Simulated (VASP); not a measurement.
All values below come from PBE GGA, VASP's PBE PAW potentials (set 64) (plane waves; VASP).

Input for VASP

File POSCAR:
```
GaSb
1
    0.0000000000     2.7967037942     2.7967037942
    2.7967037942     0.0000000000     2.7967037942
    2.7967037942     2.7967037942     0.0000000000
Ga Sb
1 1
Direct
  0.0000000000   0.0000000000   0.0000000000
  0.2500000000   0.2500000000   0.2500000000
```

**INCAR**
```
SYSTEM=GaSb
PREC=Accurate; ENCUT=500; LREAL=.FALSE.
LASPH=.TRUE.
EDIFF=1E-6; NELM=100; ALGO=Normal
LMAXMIX=4
ISMEAR=0; SIGMA=0.05
GGA=PE
IBRION=2; NSW=40; ISIF=3
EDIFFG=-0.02; PSTRESS=450
LWAVE=.FALSE.; LCHARG=.FALSE.
```

File KPOINTS:
```
Automatic
0
gamma
8 8 8
0 0 0
```

POTCAR, in this order: Ga_d Sb (PBE.64 set). Program: vasp_std.

What VASP printed:

File OSZICAR:
```
       N       E                     dE             d eps       ncg     rms          rms(c)
DAV:   1     0.786519025472E+02    0.78652E+02   -0.88018E+03   778   0.183E+03
DAV:   2    -0.907425961471E+00   -0.79559E+02   -0.76728E+02   829   0.315E+02
DAV:   3    -0.625201070846E+01   -0.53446E+01   -0.52919E+01   914   0.726E+01
DAV:   4    -0.634208530650E+01   -0.90075E-01   -0.90049E-01   891   0.103E+01
DAV:   5    -0.634442630056E+01   -0.23410E-02   -0.23409E-02   895   0.152E+00    0.448E+00
DAV:   6    -0.626675154445E+01    0.77675E-01   -0.81936E-02  1101   0.572E+00    0.280E+00
DAV:   7    -0.623490766370E+01    0.31844E-01   -0.80895E-02   859   0.278E+00    0.437E-01
DAV:   8    -0.623582315937E+01   -0.91550E-03   -0.58500E-03   937   0.120E+00    0.177E-01
DAV:   9    -0.623620732733E+01   -0.38417E-03   -0.10461E-03   794   0.262E-01    0.789E-02
DAV:  10    -0.623617476802E+01    0.32559E-04   -0.36974E-05   898   0.517E-02    0.242E-02
DAV:  11    -0.623618672882E+01   -0.11961E-04   -0.27300E-05   839   0.343E-02    0.409E-03
DAV:  12    -0.623618697357E+01   -0.24475E-06   -0.67942E-07   672   0.970E-03
   1 F= 0.60515340E+01 E0= 0.60515340E+01  d E =0.605153E+01
       N       E                     dE             d eps       ncg     rms          rms(c)
DAV:   1    -0.203089406167E+02   -0.14073E+02   -0.16425E+02   994   0.213E+02    0.306E+01
DAV:   2    -0.490219593465E+01    0.15407E+02   -0.94454E+01   854   0.445E+02    0.768E+00
DAV:   3    -0.230094048826E+01    0.26013E+01   -0.78251E+00   874   0.532E+01    0.580E+00
DAV:   4    -0.149707126368E+01    0.80387E+00   -0.12256E+00  1054   0.146E+01    0.163E+00
DAV:   5    -0.144254861188E+01    0.54523E-01   -0.99938E-02   944   0.102E+01    0.111E+00
DAV:   6    -0.142421557188E+01    0.18333E-01   -0.58231E-02  1121   0.718E+00    0.518E-02
DAV:   7    -0.142499772008E+01   -0.78215E-03   -0.75677E-03   789   0.815E-01    0.990E-02
DAV:   8    -0.142499852178E+01   -0.80170E-06   -0.98833E-05  1089   0.156E-01    0.363E-02
DAV:   9    -0.142500677544E+01   -0.82537E-05   -0.13936E-05   911   0.612E-02    0.121E-02
DAV:  10    -0.142500517416E+01    0.16013E-05   -0.85978E-06   849   0.878E-02    0.653E-03
DAV:  11    -0.142500495362E+01    0.22054E-06   -0.61932E-07   487   0.899E-03
   2 F= 0.75475356E+01 E0= 0.75480150E+01  d E =0.149600E+01
       N       E                     dE             d eps       ncg     rms          rms(c)
DAV:   1    -0.139078427461E+02   -0.12483E+02   -0.13584E+02   949   0.356E+02    0.159E+01
DAV:   2    -0.759000704790E+01    0.63178E+01   -0.97826E+00   934   0.603E+01    0.801E+00
DAV:   3    -0.572704011724E+01    0.18630E+01   -0.32835E+00  1004   0.385E+01    0.110E+00
DAV:   4    -0.555822063654E+01    0.16882E+00   -0.63649E-01   894   0.191E+01    0.677E-01
DAV:   5    -0.554515046558E+01    0.13070E-01   -0.66985E-02   919   0.620E+00    0.216E-01
DAV:   6    -0.554333964716E+01    0.18108E-02   -0.10026E-02   909   0.174E+00    0.496E-02
DAV:   7    -0.554312765917E+01    0.21199E-03   -0.32017E-03   964   0.138E+00    0.374E-02
DAV:   8    -0.554306776810E+01    0.59891E-04   -0.60867E-04   904   0.541E-01    0.324E-03
DAV:   9    -0.554307107863E+01   -0.33105E-05   -0.32546E-05   859   0.659E-02    0.124E-03
DAV:  10    -0.554307132424E+01   -0.24561E-06   -0.17560E-06   675   0.212E-02
   3 F= 0.58855539E+01 E0= 0.58855707E+01  d E =-.165980E+00
       N       E                     dE             d eps       ncg     rms          rms(c)
DAV:   1    -0.547847510779E+01    0.64596E-01   -0.78957E-02   999   0.617E+00    0.464E-01
DAV:   2    -0.547347499765E+01    0.50001E-02   -0.96767E-03   964   0.267E+00    0.208E-01
DAV:   3    -0.547232160709E+01    0.11534E-02   -0.10087E-03  1014   0.722E-01    0.534E-02
DAV:   4    -0.547217526673E+01    0.14634E-03   -0.16346E-04   932   0.197E-01    0.134E-02
DAV:   5    -0.547217129902E+01    0.39677E-05   -0.63538E-06  1016   0.362E-02    0.459E-03
DAV:   6    -0.547217094885E+01    0.35016E-06   -0.10578E-06   397   0.215E-02
   4 F= 0.58840656E+01 E0= 0.58840951E+01  d E =-.167468E+00
       N       E                     dE             d eps       ncg     rms          rms(c)
DAV:   1    -0.545446313112E+01    0.17708E-01   -0.50415E-03  1004   0.157E+00    0.116E-01
DAV:   2    -0.545414886714E+01    0.31426E-03   -0.60468E-04   964   0.660E-01    0.521E-02
DAV:   3    -0.545407756489E+01    0.71302E-04   -0.65423E-05  1014   0.185E-01    0.132E-02
DAV:   4    -0.545406935174E+01    0.82131E-05   -0.10643E-05   966   0.512E-02    0.329E-03
DAV:   5    -0.545406928337E+01    0.68379E-07   -0.32411E-07   382   0.959E-03
   5 F= 0.58840346E+01 E0= 0.58840682E+01  d E =-.167499E+00
       N       E                     dE             d eps       ncg     rms          rms(c)
DAV:   1    -0.548905045482E+01   -0.34981E-01   -0.17350E-02  1004   0.293E+00    0.216E-01
DAV:   2    -0.548796117097E+01    0.10893E-02   -0.20676E-03   969   0.120E+00    0.974E-02
DAV:   3    -0.548770134298E+01    0.25983E-03   -0.23288E-04  1009   0.350E-01    0.242E-02
DAV:   4    -0.548766642741E+01    0.34916E-04   -0.36480E-05   973   0.970E-02    0.623E-03
DAV:   5    -0.548766488600E+01    0.15414E-05   -0.11953E-06   442   0.189E-02    0.201E-03
DAV:   6    -0.548766455789E+01    0.32811E-06   -0.65791E-07   377   0.157E-02
   6 F= 0.58842033E+01 E0= 0.58842295E+01  d E =0.168735E-03
       N       E                     dE             d eps       ncg     rms          rms(c)
DAV:   1    -0.546163171572E+01    0.26033E-01   -0.11185E-02   999   0.233E+00    0.174E-01
DAV:   2    -0.546092820690E+01    0.70351E-03   -0.13512E-03   964   0.989E-01    0.782E-02
DAV:   3    -0.546076678779E+01    0.16142E-03   -0.14539E-04  1014   0.276E-01    0.198E-02
DAV:   4    -0.546074743908E+01    0.19349E-04   -0.23027E-05   927   0.754E-02    0.503E-03
DAV:   5    -0.546074709353E+01    0.34555E-06   -0.72526E-07   417   0.141E-02
   7 F= 0.58840299E+01 E0= 0.58840619E+01  d E =-.463402E-05
```

OUTCAR:
```
------------------------ aborting loop because EDIFF is reached ----------------------------------------
  FORCE on cell =-STRESS in cart. coord.  units (eV):
  Direction    XX          YY          ZZ          XY          YZ          ZX
  --------------------------------------------------------------------------------------
  Total       11.3712116     11.3712116     11.3712116     -0.0000000      0.0000000     -0.0000000
  in kB      451.0485475    451.0485475    451.0485475     -0.0000000      0.0000000     -0.0000000
  external PRESSURE =       1.0485475 kB  Pullay stress =     450.0000000 kB
  volume of cell :       40.39
      direct lattice vectors                 reciprocal lattice vectors
    -0.000000000  2.723253136  2.723253136    -0.183603938  0.183603938  0.183603938
     2.723253136  0.000000000  2.723253136     0.183603938 -0.183603938  0.183603938
     2.723253136  2.723253136 -0.000000000     0.183603938  0.183603938 -0.183603938
  FREE ENERGIE OF THE ION-ELECTRON SYSTEM (eV)
  ---------------------------------------------------
  free  energy   TOTEN  =        -5.4607470935 eV

  energy  without entropy=       -5.4606830731  energy(sigma->0) =       -5.46071508
  enthalpy is  TOTEN    =         5.8840299288 eV   P V=       11.3447770223

 reached required accuracy - stopping structural energy minimisation
```
(Selected blocks of OUTCAR.)

CONTCAR:
```
GaSb
   1.00000000000000
    -0.0000000000000000    2.7232531361795300    2.7232531361795300
     2.7232531361795300    0.0000000000000000    2.7232531361795300
     2.7232531361795300    2.7232531361795300   -0.0000000000000000
  Ga              Sb
     1     1
Direct
     0.0000000000000000    0.0000000000000000    0.0000000000000000
     0.2500000000000000    0.2500000000000000    0.2500000000000000
```

Energy and stress use the plane-wave basis of the starting cell.

The compound is GaSb in the zinc blende structure. This run relaxes it under an external pressure of 45 GPa, where real GaSb has already transformed to denser phases, so the compressed zinc blende cell is hypothetical. Symmetry was kept, so distortions that lower it aren't found.
